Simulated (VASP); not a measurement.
Energy against volume of K2S (antifluorite). Computed with vdW-DF-cx, VASP's PBE PAW potentials (set 64) (plane waves; VASP). Run with 520 eV cut-off, 5×5×5 Γ-centred mesh, Gaussian smearing of 0.050 eV, potentials K_sv S.

| V (Å³/atom) | E (eV/atom) |
|---|---|
| 31.468 | -1.19273 |
| 32.473 | -1.19938 |
| 33.477 | -1.20178 |
| 34.481 | -1.20050 |

Q: Fit these four points and predict the energy of the run at 35.486 Å³/atom.

A: A cubic in V^(−2/3), the third-order Birch-Murnaghan form, passes through the four points with V0 = 33.61 Å³/atom and B0 = 19 GPa, and gives -1.1960 eV/atom there. The run gave -1.1961 eV/atom, -0.1 meV/atom from the fit; all five points give B0 = 19 GPa.

The compound is K2S in the antifluorite structure. It was relaxed first.
